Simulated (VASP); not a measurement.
All values below come from LDA (Ceperley-Alder, Perdew-Zunger) with spin-orbit coupling, VASP's LDA PAW potentials (set 64) (plane waves; VASP).

A VASP calculation is set up with these files.

INCAR:
```
LNONCOLLINEAR = .TRUE.
SIGMA = 0.05
ENCUT = 300   # plane-wave cut-off (eV)
ISMEAR = 0   # Gaussian
PREC = Accurate
ISIF = 2   # forces and stress, cell fixed
LORBIT = 11   # lm-projected
MAGMOM = 15*0.0
EDIFF = 1E-6
LASPH = .TRUE.
LWAVE = .FALSE.
LMAXMIX = 4   # l cut-off of mixed one-centre charges
NELM = 100   # most electronic steps
LCHARG = .FALSE.
SYSTEM = Sr(GeRu)2
LREAL = .FALSE.
GGA_COMPAT = .FALSE.
ALGO = Normal   # blocked Davidson
LSORBIT = .TRUE.
```

### POSCAR
```
Sr(GeRu)2
5.1469730
 -0.4181900702   0.4181900702   1.0000000000
  0.4181900702  -0.4181900702   1.0000000000
  0.4181900702   0.4181900702  -1.0000000000
Sr Ge Ru
1 2 2
Cart
  0.0000000000   0.0000000000   0.0000000000
 -0.0000000000   0.0000000000   1.2843600000
  0.0000000000  -0.0000000000   0.7156400000
  0.0000000000   0.4181900702   0.5000000000
  0.4181900702   0.0000000000   0.5000000000
```

File KPOINTS:
```
Automatic
0
Gamma
6 6 6
```

POTCAR, in this order: Sr_sv Ge_d Ru_pv (LDA.64 set). Program: vasp_ncl.

What VASP printed:

File OSZICAR:
```
       N       E                     dE             d eps       ncg     rms          rms(c)
DAV:   1     0.803038556474E+03    0.80304E+03   -0.23818E+04  6326   0.267E+03
DAV:   2     0.911502056226E+02   -0.71189E+03   -0.69013E+03  4680   0.833E+02
DAV:   3    -0.279850006187E+02   -0.11914E+03   -0.11410E+03  5092   0.211E+02
DAV:   4    -0.373342132186E+02   -0.93492E+01   -0.91456E+01  6066   0.641E+01
DAV:   5    -0.377802038261E+02   -0.44599E+00   -0.44488E+00  7440   0.113E+01    0.337E+01
DAV:   6    -0.369762855423E+02    0.80392E+00   -0.53254E+00  5586   0.127E+01    0.160E+01
DAV:   7    -0.367383680885E+02    0.23792E+00   -0.22433E+00  5144   0.973E+00    0.123E+01
DAV:   8    -0.365816631769E+02    0.15670E+00   -0.85567E-01  5426   0.562E+00    0.178E+00
DAV:   9    -0.365824296572E+02   -0.76648E-03   -0.58695E-02  6344   0.145E+00    0.724E-01
DAV:  10    -0.365810122715E+02    0.14174E-02   -0.53980E-03  6106   0.366E-01    0.257E-01
DAV:  11    -0.365808870122E+02    0.12526E-03   -0.21302E-03  6136   0.245E-01    0.882E-02
DAV:  12    -0.365808859098E+02    0.11024E-05   -0.14111E-04  6112   0.756E-02    0.347E-02
DAV:  13    -0.365808855526E+02    0.35724E-06   -0.12722E-05  6776   0.262E-02    0.110E-02
DAV:  14    -0.365808852780E+02    0.27460E-06   -0.19449E-06  4154   0.807E-03
   1 F= -.36580885E+02 E0= -.36579266E+02  d E =-.323892E-02  mag=    -0.0000     0.0000     0.0000
```

OUTCAR:
```
------------------------ aborting loop because EDIFF is reached ----------------------------------------
  FORCE on cell =-STRESS in cart. coord.  units (eV):
  Direction    XX          YY          ZZ          XY          YZ          ZX
  --------------------------------------------------------------------------------------
  Total       -2.7541610     -2.7541610     -2.7077560      0.0000000      0.0000000      0.0000000
  in kB      -46.2633221    -46.2633221    -45.4838283      0.0000000      0.0000000      0.0000000
  external PRESSURE =     -46.0034908 kB  Pullay stress =       0.0000000 kB
  volume of cell :       95.38
      direct lattice vectors                 reciprocal lattice vectors
    -2.152413000  2.152413000  5.146973000     0.000000000  0.232297426  0.097144477
     2.152413000 -2.152413000  5.146973000     0.232297426  0.000000000  0.097144477
     2.152413000  2.152413000 -5.146973000     0.232297426  0.232297426  0.000000000
 POSITION                                       TOTAL-FORCE (eV/Angst)
 -----------------------------------------------------------------------------------
      0.00000      0.00000      0.00000         0.000000      0.000000      0.000000
      0.00000      0.00000      6.61057         0.000000      0.000000      0.052932
      0.00000      0.00000      3.68338        -0.000000     -0.000000     -0.052932
      0.00000      2.15241      2.57349         0.000000      0.000000      0.000000
      2.15241      0.00000      2.57349         0.000000      0.000000      0.000000
 -----------------------------------------------------------------------------------
    total drift:                                0.000000      0.000000     -0.000000
  FREE ENERGIE OF THE ION-ELECTRON SYSTEM (eV)
  ---------------------------------------------------
  free  energy   TOTEN  =       -36.5808852780 eV

  energy  without entropy=      -36.5776463537  energy(sigma->0) =      -36.57926582

 total charge

# of ion       s       p       d       tot
------------------------------------------
    1        2.021   5.786   0.239   8.045
    2        1.141   1.308  10.099  12.548
    3        1.141   1.308  10.099  12.548
    4        0.326   6.223   6.197  12.745
    5        0.326   6.223   6.197  12.745
--------------------------------------------------
tot          4.955  20.846  32.830  58.631

 magnetization (x)

# of ion       s       p       d       tot
------------------------------------------
    1        0.000  -0.000   0.000  -0.000
    2        0.000   0.000   0.000   0.000
    3       -0.000   0.000   0.000   0.000
    4        0.000  -0.000  -0.000  -0.000
    5        0.000   0.000  -0.000  -0.000
--------------------------------------------------
tot          0.000  -0.000  -0.000  -0.000

 magnetization (y)

# of ion       s       p       d       tot
------------------------------------------
    1        0.000   0.000   0.000   0.000
    2        0.000  -0.000  -0.000  -0.000
    3        0.000   0.000  -0.000  -0.000
    4       -0.000   0.000   0.000   0.000
    5       -0.000   0.000   0.000   0.000
--------------------------------------------------
tot         -0.000   0.000   0.000   0.000

 magnetization (z)

# of ion       s       p       d       tot
------------------------------------------
    1        0.000  -0.000  -0.000  -0.000
    2        0.000   0.000   0.000   0.000
    3        0.000   0.000   0.000   0.000
    4        0.000   0.000   0.000   0.000
    5        0.000   0.000   0.000   0.000
--------------------------------------------------
tot          0.000  -0.000  -0.000  -0.000

 Ion:    1  E_soc:     -0.1970045

 Ion:    2  E_soc:     -0.0207188

 Ion:    3  E_soc:     -0.0207188

 Ion:    4  E_soc:     -0.2752377

 Ion:    5  E_soc:     -0.2752377
```
(Selected blocks of OUTCAR.)

At this cut-off the stress carries a Pulay error, which pulls relaxed volumes low.

The structure comes from a computed database's Ru2SrGe2 entry (I4/mmm); how it stands against other phases isn't given here. The cell was not relaxed at this level. The k-mesh is coarse (spacing up to 0.34 per Å, 2π included), so the numbers may not be converged in it. The run is one of a series of settings (GGA_COMPAT = .FALSE., LNONCOLLINEAR = .TRUE., LSORBIT = .TRUE., MAGMOM = 0.0 0.0 0.0 0.0 0.0 0.0 0.0 0.0 0.0 0.0 0.0 0.0 0.0 0.0 0.0, program vasp_ncl against the base run), some of them coarse on purpose.
